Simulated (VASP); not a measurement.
# HCl in VASP: notebook, part 2 of 3

VASP 6.6.1. Earlier steps stand in the parts before.

## Step 3: Single point, PBE+D3(BJ)

File INCAR:

```
PREC     = Accurate       # precision mode
ENCUT    = 520            # plane-wave cutoff, eV
EDIFF    = 1E-6           # SCF threshold, eV
ISMEAR   = -1             # smearing method
SIGMA    = 0.02           # smearing width, eV
LREAL    = Auto         
LASPH    = True           # aspherical terms in the spheres
NELM     = 60             # most SCF steps
ALGO     = Normal         # electronic algorithm
ISIF     = 2              # what is computed and relaxed
LWAVE    = False          # write WAVECAR
LCHARG   = False          # write CHGCAR
GGA      = PE             # functional
IVDW     = 12             # dispersion correction
NBANDS   = 56             # bands
```

File KPOINTS:

```
regular mesh
0
Gamma
  1 1 1
```

File POSCAR:

```
HCl
1.0
    7.9895700000      0.0000000000      0.0000000000
    0.0000000000      7.9895700000      0.0000000000
    0.0000000000      0.0000000000      7.9895700000
Cl H
10 10
Direct
    0.4411501495      0.1702970247      0.3759401319
    0.5510559392      0.7470614814      0.5369500486
    0.5680656155      0.4394979955      0.9678743662
    0.1071271670      0.9133908333      0.4998641979
    0.0692152394      0.5173119454      0.7024282909
    0.8894471167      0.8060634052      0.0573998350
    0.9247806828      0.2818049031      0.2713037122
    0.3241851564      0.7085112215      0.0749101641
    0.1554651877      0.1621864506      0.8965689017
    0.7742594407      0.1549770513      0.7141435647
    0.4907398020      0.2707655105      0.2539060300
    0.6065532939      0.9008995478      0.5036316097
    0.6705492286      0.3378279432      0.8906486832
    0.0595776744      1.0442739722      0.4289968046
    0.0219035568      0.5466752278      0.5458241182
    0.7809556710      0.8625620653      0.1489441860
    0.8283674841      0.2570100769      0.1218839061
    0.3432850579      0.8478303588      0.1530370220
    0.2166199182      0.0087614227      0.8709479985
    0.9014627821      0.1103939261      0.8129598965
```

Potentials or basis: VASP PAW PBE potentials, release 64 (Cl, H).

Run with:

```
$ cat potpaw_PBE.64/Cl/POTCAR potpaw_PBE.64/H/POTCAR > POTCAR
$ mpirun -np 1 vasp_gam > vasp.out
```

OUTCAR:

```text
PREC = Accurate
   ENCUT = 520
   EDIFF = 1E-6
   ISMEAR = -1
   LREAL = Auto
   LASPH = True
   NELM = 60
   ISIF = 2
   GGA = PE
   IVDW = 12
 IVDW          = 12

 ion  position               nearest neighbor table
   1  0.441  0.170  0.376-  11 1.32
   2  0.551  0.747  0.537-  12 1.33
   3  0.568  0.439  0.968-  13 1.31
   4  0.107  0.913  0.500-  14 1.25
   5  0.069  0.517  0.702-  15 1.33
   6  0.889  0.806  0.057-  16 1.22
[... 12 lines left out ...]
  19  0.217  0.009  0.871-   9 1.34
  20  0.901  0.110  0.813-  10 1.34

  LATTYP: Found a simple cubic cell.
 ALAT       =     7.9895700000

  Lattice vectors:

 A1 = (   7.9895700000,   0.0000000000,   0.0000000000)
 A2 = (   0.0000000000,   7.9895700000,   0.0000000000)
 A3 = (   0.0000000000,   0.0000000000,   7.9895700000)

Analysis of symmetry for initial positions (statically):
=====================================================================
 Subroutine PRICEL returns:
 Original cell was already a primitive cell.

 Routine SETGRP: Setting up the symmetry group for a
 simple cubic supercell.

 Subroutine GETGRP returns: Found  1 space group operations
 (whereof  1 operations were pure point group operations)
 out of a pool of 48 trial point group operations.

The static configuration has the point symmetry C_1 .

Analysis of symmetry for dynamics (positions and initial velocities):
=====================================================================
 Subroutine PRICEL returns:
 Original cell was already a primitive cell.

 Routine SETGRP: Setting up the symmetry group for a
 simple cubic supercell.

 Subroutine GETGRP returns: Found  1 space group operations
[... 134 lines left out ...]
     AMIX     =   0.40;   BMIX     =  1.00
     AMIX_MAG =   1.60;   BMIX_MAG =  1.00
  volume/ion in A,a.u.               =      25.50       172.08
  Fermi-wavevector in a.u.,A,eV,Ry     =   0.882907  1.668452 10.606068  0.779524
  Thomas-Fermi vector in A             =   2.003601
   LORBIT       =      0    0 simple, 1 ext, 2 COOP (PROOUT), +10 PAW based schemes
   GGA     = PE    functional components
   LHFCALC =     F    Hartree Fock is set to
   AEXX    =    0.0000 exact exchange contribution
   IVDW    =    12    specifies the selected vdW correction
   LEPSILON=     F    determine dielectric tensor
   LRPA    =     F    only Hartree local field effects (RPA)
 non-spin polarized calculation
  energy-cutoff  :      520.00
  volume of cell :      510.00
 maximum number of plane-waves:      6807
 NGX is ok and might be reduce to    60
   NGX = 29   NGY = 29   NGZ = 29

 number of electron      79.9999999 magnetization

 Free energy of the ion-electron system (eV)
  ---------------------------------------------------
  ext. energy  EPLUGINS =         0.00000000
  ---------------------------------------------------
  free energy    TOTEN  =       -60.83201954 eV

  energy without entropy =      -60.83201954  energy(sigma->0) =      -60.83201954

 E-fermi :  -3.0533     XC(G=0):  -6.1290

 val. band max:       -3.5593244476   @ k =   0.0000   0.0000   0.0000
 cond. band min:       1.1596843876   @ k =   0.0000   0.0000   0.0000
 fundamental gap:      4.7190088352
 Fermi energy:        -3.0532817456

 k-point     1 :       0.0000    0.0000    0.0000
  band No.  band energies     occupation
      1     -17.7097      2.00000
      2     -17.4846      2.00000
      3     -17.4154      2.00000
      4     -17.3598      2.00000
      5     -17.3116      2.00000
      6     -17.2863      2.00000
[... 44 lines left out ...]
     51       4.8711      0.00000
     52       5.0596      0.00000
 [bands above 52 left out]

------------------------ aborting loop because EDIFF is reached ----------------------------------------

 Edisp (eV)   -1.22450

 E8    (eV) :    -0.3619

  FORCE on cell =-STRESS in cart. coord.  units (eV):
  Direction    XX          YY          ZZ          XY          YZ          ZX
  --------------------------------------------------------------------------------------
  -------------------------------------------------------------------------------------
  Total       0.81536    -0.87456    -4.13811    -1.98260     0.75703    -3.30743
  in kB       2.56148    -2.74744   -12.99997    -6.22840     2.37823   -10.39036
  external pressure =       -4.40 kB  Pullay stress =        0.00 kB

 VOLUME and BASIS-vectors are now :
 -----------------------------------------------------------------------------
  energy-cutoff  :      520.00
  volume of cell :      510.00
      direct lattice vectors                 reciprocal lattice vectors
     7.989570000  0.000000000  0.000000000     0.125163181  0.000000000  0.000000000
     0.000000000  7.989570000  0.000000000     0.000000000  0.125163181  0.000000000
     0.000000000  0.000000000  7.989570000     0.000000000  0.000000000  0.125163181

 POSITION                                       TOTAL-FORCE (eV/Angst)
 -----------------------------------------------------------------------------------
      3.52460      1.36060      3.00360         0.217172      0.485254     -0.690442
      4.40270      5.96870      4.29000         0.465607      1.021967     -0.255122
      4.53860      3.51140      7.73290         0.297227     -0.246150      0.157126
      0.85590      7.29760      3.99370         0.431882     -1.192787      0.616739
      0.55300      4.13310      5.61210        -0.285958      0.323402     -1.099205
      7.10630      6.44010      0.45860         1.533777     -0.792433     -1.366982
[... 12 lines left out ...]
      1.73070      0.07000      6.95850        -0.455158      0.993075      0.194504
      7.20230      0.88200      6.49520        -0.385278      0.189018     -0.534141
 -----------------------------------------------------------------------------------
    total drift:                               -0.000179      0.001746     -0.000583

  FREE ENERGIE OF THE ION-ELECTRON SYSTEM (eV)
  ---------------------------------------------------
  free  energy   TOTEN  =       -62.0565206656 eV

  energy  without entropy=      -62.0565206656  energy(sigma->0) =      -62.05652067
```

stdout:

```text
POSCAR found type information on POSCAR ClH
 POSCAR found :  2 types and      20 ions
 scaLAPACK will be used
 LDA part: xc-table for (Slater+PW92), standard interpolation
 POSCAR, INCAR and KPOINTS ok, starting setup
 FFT: planning ... GRIDC
 FFT: planning ... GRID_SOFT
 FFT: planning ... GRID
 WAVECAR not read
 entering main loop
```

Run time: 21 s. Hardware: 1 thread of AMD EPYC 9R45 (Zen 5), shared host; peak memory 0.42 GiB.

What came out:

```
Free energy                : -62.0565 eV
Pressure                   : -0.4 GPa
Largest force              : 2.948 eV/Å
Dispersion energy per atom : -0.061 eV
```

Forces in eV/Å, atoms in the order of the input:
```
Cl   0.217  0.485 -0.690
Cl   0.466  1.022 -0.255
Cl   0.297 -0.246  0.157
Cl   0.432 -1.193  0.617
Cl  -0.286  0.323 -1.099
Cl   1.534 -0.792 -1.367
Cl  -1.541 -0.314 -2.347
Cl  -0.147  0.226 -0.049
Cl   0.704 -1.212 -0.044
Cl   0.275 -0.269  0.401
H   -0.199 -0.411  0.536
H   -0.389 -1.078  0.293
H   -0.161 -0.026 -0.209
H   -0.470  1.136 -0.677
H    0.254 -0.160  1.030
H   -1.645  0.801  1.382
H    1.543  0.479  2.466
H   -0.044  0.048  0.196
H   -0.455  0.993  0.195
H   -0.385  0.189 -0.534
```

Stress tensor (GPa, compression positive):
```
 0.26 -0.62 -1.04
-0.62 -0.27  0.24
-1.04  0.24 -1.30
```

Levels at points of the mesh, in eV from the Fermi level:
```csv
k point,band 37,band 38,band 39,band 40,band 41,band 42,band 43,band 44
"(0.00, 0.00, 0.00)",-0.69,-0.68,-0.64,-0.51,4.21,5.29,5.72,6.24
```

Caveat: the k points lie up to 0.79 Å⁻¹ apart.

[end of part 2 of 3]
